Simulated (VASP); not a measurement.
```xyz
2
Lattice="2.8072 0.0000 0.0000 0.0000 2.8072 0.0000 0.0000 0.0000 2.8072" Properties=species:S:1:pos:R:3 pbc="T T T"
Cr     0.0000     0.0000     0.0000
Cr     1.4036     1.4036     1.4036
```

All values below come from PBEsol GGA, VASP's PBE PAW potentials (set 64) (plane waves; VASP). Run with 480 eV cut-off, 12×12×12 Γ-centred mesh, first-order Methfessel-Paxton smearing of 0.10 eV, potentials Cr_pv.

Each relaxation starts from this cell; other phases were not tried. The cell is not the zero-pressure one at this level: it is already under a pressure of 1.18 GPa, so the volume changes count from there.

Question: The cell is relaxed at 2 GPa. What happens?

Answer: The volume per atom goes from 11.06 to 11.03 Å³ (-0.3 %), and the cell becomes a = b = c = 2.8045 Å, α = β = γ = 90.00°, space group Im-3m.

Question: The cell is relaxed at 5 GPa. What happens?

Answer: The volume per atom goes from 11.06 to 10.92 Å³ (-1.3 %), and the cell becomes a = 2.795 Å, b = 2.795 Å, c = 2.795 Å, α = 90.00°, β = 90.00°, γ = 90.00°, space group Im-3m.

Failed runs are left out, and for metals the shear rows, which the mesh's noise covers.

The crystal is bcc Cr, run without spin polarisation, so its antiferromagnetic order is left out.
